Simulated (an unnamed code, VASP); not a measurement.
## Two plane-wave programs on GeB2C3

The input INCAR:

```
PREC = Accurate
ENCUT = 600
EDIFF = 1E-6
ISMEAR = 0
SIGMA = 0.1
LREAL = F
LASPH = T
NELM = 80
ALGO = Normal
ISIF = 3
LWAVE = F
LCHARG = F
GGA = PE
IBRION = 2
NSW = 90
EDIFFG = -0.04
```

File KPOINTS:

```
regular mesh
0
Gamma
  6 6 2
```

The input POSCAR:

```
GeB2C3
1.0
    3.2841412000      0.0000000000      0.0000000000
   -1.6420706000      2.8441497100      0.0000000000
    0.0000000000      0.0000000000      8.1492437700
Ge B C
1 2 3
Direct
    0.0000000000      0.0000000000      0.5000000000
    0.3333333300      0.6666666700      0.8271350300
    0.6666666700      0.3333333300      0.1728649700
    0.3333333300      0.6666666700      0.3480919900
    0.6666666700      0.3333333300      0.6519080100
    0.0000000000      0.0000000000      0.0000000000
```

Input for the unnamed code:

```yaml
crystal:
  lattice:
    - [3.2841412, 0.0, 0.0]
    - [-1.6420706, 2.84414971, 0.0]
    - [0.0, 0.0, 8.14924377]
  atoms:
    - { symbol: Ge, position: [0.0, 0.0, 0.5] }
    - { symbol: B, position: [0.33333333, 0.66666667, 0.82713503] }
    - { symbol: B, position: [0.66666667, 0.33333333, 0.17286497] }
    - { symbol: C, position: [0.33333333, 0.66666667, 0.34809199] }
    - { symbol: C, position: [0.66666667, 0.33333333, 0.65190801] }
    - { symbol: C, position: [0.0, 0.0, 0.0] }
basis:
  ecutwfc: 420
kpoints:
  mp_grid: { grid: [6, 6, 2] }
hamiltonian:
  xc: pbe
scf:
  occupations: { method: gaussian, width: 0.1 }
  lower_state_search: "off"
output:
  forces: true
  stress: true
  eigenvalues: true
relax:
  adjacent_minimum: "off"
  f_tol: 0.04
  max_steps: 70
  cell: { stress_tol: 0.4 }
```

Change from the starting cell: species swapped into the Sn2GeTe3 type (P-3m1, No. 164).

Alike in both runs: task relaxation of cell and atoms; functional PBE; k mesh 6 × 6 × 2; occupations gaussian, width 0.1 eV; no spin polarisation.

|  | VASP | unnamed code |
| --- | --- | --- |
| version | VASP 6.6.1 | unnamed code |
| potentials or method | VASP PAW PBE potentials, release 64 (Ge_d, B, C) | scalar-relativistic, plane waves, PAW |
| plane-wave cutoff (eV) | 600 | 420 |
| valence electrons in the cell | 32 | 32 |

```csv
,VASP,unnamed code,unnamed code less VASP
"gap on the k mesh at the Fermi level, each at its own relaxed structure (eV)",none,none,-
relaxed volume (Å³/atom),9.29,9.33,+0.047
relaxed cell length with the largest relative difference (Å),8.520,8.562,+0.0421
energy change over the relaxation (meV/atom),-1543,-1540,+2.1
```

A gap of «none» marks a metal or a gap that the smearing closes.

Caveats: the k mesh is coarse (spacing up to 0.39 Å⁻¹), so the values aren't converged; the volume moved by over 15 % (VASP).

How long it took:

- unnamed code: 41 s of wall time on 1 thread of an Arm Neoverse N1, started by `dft run input.yaml --threads 1 --pin off --max-ram 2560MiB --backend cpu --events-out ev --progress --plain --runs-dir out`.

Each time is that of a single run on a shared host, so it is rough. The unnamed code's time covers its whole relaxation, of 14 steps. The unnamed code was a development build.
